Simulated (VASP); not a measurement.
All values below come from HSE06 screened hybrid, VASP's PBE PAW potentials (set 64) (plane waves; VASP).

VASP ran on this input.

### POSCAR
```
BP
1
    0.0000000000     2.2275470000     2.2275470000
    2.2275470000     0.0000000000     2.2275470000
    2.2275470000     2.2275470000     0.0000000000
B P
1 1
Direct
  0.0000000000   0.0000000000   0.0000000000
  0.2500000000   0.2500000000   0.2500000000
```

File KPOINTS:
```
Automatic mesh
0
Gamma
7 7 7
0 0 0
```

INCAR:
```
SYSTEM = BP
PREC = Accurate; ENCUT = 360; LREAL = F
LASPH = T; ISYM = 3
EDIFF = 1E-6; NELM = 100; ALGO = Normal
ISMEAR = 0; SIGMA = 0.01
GGA = PE; LHFCALC = T; AEXX = 0.25
HFSCREEN = 0.2; PRECFOCK = Fast
ISIF = 2
LWAVE = F; LCHARG = F
```

POTCAR, in this order: B P (PBE.64 set). Program: vasp_std.

What VASP printed:

File OSZICAR:
```
       N       E                     dE             d eps       ncg     rms          rms(c)
DAV:   1    -0.155466505647E+03   -0.15547E+03   -0.34027E+03   328   0.677E+02
DAV:   2    -0.174570777388E+03   -0.19104E+02   -0.18246E+02   536   0.949E+01
DAV:   3    -0.174750524468E+03   -0.17975E+00   -0.17975E+00   368   0.125E+01
DAV:   4    -0.174750895815E+03   -0.37135E-03   -0.37131E-03   504   0.558E-01
DAV:   5    -0.159410651399E+02    0.15881E+03   -0.19070E+00   360   0.105E+01    0.914E+00
DAV:   6    -0.149555296022E+02    0.98554E+00   -0.17130E+00   368   0.828E+00    0.546E+00
DAV:   7    -0.148625220655E+02    0.93008E-01   -0.63592E-01   408   0.466E+00    0.290E+00
DAV:   8    -0.148522391636E+02    0.10283E-01   -0.70093E-02   416   0.173E+00    0.156E+00
DAV:   9    -0.148448349047E+02    0.74043E-02   -0.11376E-02   408   0.748E-01    0.935E-01
DAV:  10    -0.148431563103E+02    0.16786E-02   -0.41241E-03   352   0.421E-01    0.604E-01
DAV:  11    -0.148429261929E+02    0.23012E-03   -0.83092E-04   384   0.200E-01    0.383E-01
DAV:  12    -0.148428835786E+02    0.42614E-04   -0.13306E-04   400   0.895E-02    0.231E-01
DAV:  13    -0.148428804560E+02    0.31226E-05   -0.42438E-05   392   0.517E-02    0.134E-01
DAV:  14    -0.148428862796E+02   -0.58235E-05   -0.14232E-05   376   0.307E-02    0.764E-02
DAV:  15    -0.148428907120E+02   -0.44325E-05   -0.41032E-06   384   0.180E-02    0.434E-02
DAV:  16    -0.148428930592E+02   -0.23471E-05   -0.14150E-06   344   0.114E-02    0.248E-02
DAV:  17    -0.148428942301E+02   -0.11710E-05   -0.52737E-07   176   0.711E-03    0.143E-02
DAV:  18    -0.148428947201E+02   -0.48994E-06   -0.26594E-07   168   0.544E-03
   1 F= -.14842895E+02 E0= -.14842895E+02  d E =-.354453E-11
```

OUTCAR:
```
------------------------ aborting loop because EDIFF is reached ----------------------------------------
  FORCE on cell =-STRESS in cart. coord.  units (eV):
  Direction    XX          YY          ZZ          XY          YZ          ZX
  --------------------------------------------------------------------------------------
  Total        1.1034569      1.1034569      1.1034569      0.0000000     -0.0000000     -0.0000000
  in kB       79.9751992     79.9751992     79.9751992      0.0000000     -0.0000000     -0.0000000
  external PRESSURE =      79.9751992 kB  Pullay stress =       0.0000000 kB
  volume of cell :       22.11
      direct lattice vectors                 reciprocal lattice vectors
     0.000000000  2.227547000  2.227547000    -0.224462155  0.224462155  0.224462155
     2.227547000  0.000000000  2.227547000     0.224462155 -0.224462155  0.224462155
     2.227547000  2.227547000  0.000000000     0.224462155  0.224462155 -0.224462155
  FREE ENERGIE OF THE ION-ELECTRON SYSTEM (eV)
  ---------------------------------------------------
  free  energy   TOTEN  =       -14.8428947201 eV

  energy  without entropy=      -14.8428947201  energy(sigma->0) =      -14.84289472

  exchange ACFDT corr.  =         0.00000000  see jH, gK, PRB 81, 115126
```
(Selected blocks of OUTCAR.)

At this cut-off the stress carries a Pulay error, which pulls relaxed volumes low.

The structure is a computed database's zinc-blende BP entry with its cell scaled; it is compressed here, hence the large positive pressure. How the phase stands against others isn't given here. The cell was not relaxed at this level. The run is one of a series of settings (ENCUT = 360 against the base run), some of them coarse on purpose.
